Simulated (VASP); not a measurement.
All values below come from rev-vdW-DF2, VASP's PBE PAW potentials (set 64) (plane waves; VASP).

VASP ran on this input.

File KPOINTS:
```
k-points along high-symmetry lines
15
Line-mode
Reciprocal
  0.000000   0.000000   0.000000 ! GAMMA
  0.500000   0.000000   0.500000 ! X

  0.500000   0.000000   0.500000 ! X
  0.625000   0.250000   0.625000 ! U

  0.375000   0.375000   0.750000 ! K
  0.000000   0.000000   0.000000 ! GAMMA

  0.000000   0.000000   0.000000 ! GAMMA
  0.500000   0.500000   0.500000 ! L

  0.500000   0.500000   0.500000 ! L
  0.500000   0.250000   0.750000 ! W

  0.500000   0.250000   0.750000 ! W
  0.500000   0.000000   0.500000 ! X
```

### POSCAR
```
Ca
2.7324250
  0.0000000000   0.9999999563   0.9999999563
  0.9999999563   0.0000000000   0.9999999563
  0.9999999563   0.9999999563   0.0000000000
Ca
1
Direct
  0.0000000000   0.0000000000   0.0000000000
```

INCAR:
```
AGGAC  =  0.0
ALGO  =  Normal
EDIFF  =  1E-7
ENCUT  =  520
GGA  =  MK
ICHARG  =  11
ISMEAR  =  0
LASPH  =  .TRUE.
LCHARG  =  .FALSE.
LORBIT  =  11
LREAL  =  .FALSE.
LUSE_VDW  =  .TRUE.
LWAVE  =  .FALSE.
NELM  =  100
PARAM1  =  0.1234568
PARAM2  =  0.7114
PREC  =  Accurate
SIGMA  =  0.05
SYSTEM  =  Ca
ZAB_VDW  =  -1.8867
```

POTCAR, in this order: Ca_sv (PBE.64 set). Program: vasp_std. Read from the step before: CHGCAR.

Output

OSZICAR:
```
       N       E                     dE             d eps       ncg     rms          rms(c)
DAV:   1     0.652850014588E+02    0.65285E+02   -0.51121E+03  1620   0.100E+03
DAV:   2     0.138863598027E+01   -0.63896E+02   -0.63513E+02  1688   0.227E+02
DAV:   3     0.911284777128E-01   -0.12975E+01   -0.12856E+01  2599   0.344E+01
DAV:   4     0.444567315461E-01   -0.46672E-01   -0.46644E-01  2382   0.489E+00
DAV:   5     0.436354549086E-01   -0.82128E-03   -0.82070E-03  2678   0.379E-01
DAV:   6     0.436320860174E-01   -0.33689E-05   -0.33688E-05  2195   0.249E-02
DAV:   7     0.436320665408E-01   -0.19477E-07   -0.19380E-07  2669   0.207E-03
   1 F= 0.43632067E-01 E0= 0.44942893E-01  d E =-.262165E-02
```

**OUTCAR**
```
 val. band max:        2.0315506225   @ k =   0.4643   0.4643   0.4643

 cond. band min:       2.0630510589   @ k =   0.5000   0.3214   0.6786



 k-point     1 :       0.0000    0.0000    0.0000
  band No.  band energies     occupation
      1     -39.8052      2.00000
      2     -20.8053      2.00000
      3     -20.8053      2.00000
      4     -20.8053      2.00000
      5      -2.0445      2.00000
      6       4.3535      0.00000
      7       4.3535      0.00000
      8       4.3535      0.00000
      9       5.4487      0.00000

 k-point     2 :       0.0357    0.0000    0.0357
  band No.  band energies     occupation
      1     -39.8049      2.00000
      2     -20.8073      2.00000
      3     -20.8061      2.00000
      4     -20.8061      2.00000
      5      -2.0144      2.00000
      6       4.3215      0.00000
      7       4.3656      0.00000
      8       4.3656      0.00000
      9       5.4214      0.00000

 k-point     3 :       0.0714    0.0000    0.0714
  band No.  band energies     occupation
      1     -39.8041      2.00000
      2     -20.8131      2.00000
      3     -20.8082      2.00000
      4     -20.8082      2.00000
      5      -1.9245      2.00000
      6       4.2294      0.00000
      7       4.4018      0.00000
      8       4.4018      0.00000
      9       5.3291      0.00000

 k-point     4 :       0.1071    0.0000    0.1071
  band No.  band energies     occupation
      1     -39.8028      2.00000
      2     -20.8224      2.00000
      3     -20.8117      2.00000
      4     -20.8117      2.00000
      5      -1.7763      2.00000
      6       4.0881      0.00000
      7       4.4627      0.00000
      8       4.4627      0.00000
      9       5.1839      0.00000

 k-point     5 :       0.1429    0.0000    0.1429
  band No.  band energies     occupation
      1     -39.8011      2.00000
      2     -20.8347      2.00000
      3     -20.8162      2.00000
      4     -20.8162      2.00000
...
```

The density is held fixed in this step, so its total energy and stress have no physical meaning.

The crystal is Ca in the fcc structure, a metal. The "val. band max" and "cond. band min" in the OUTCAR are therefore only states near the Fermi level at the sampled k-points, not the edges of a band gap. It was relaxed first, which changed the volume by -6 %.
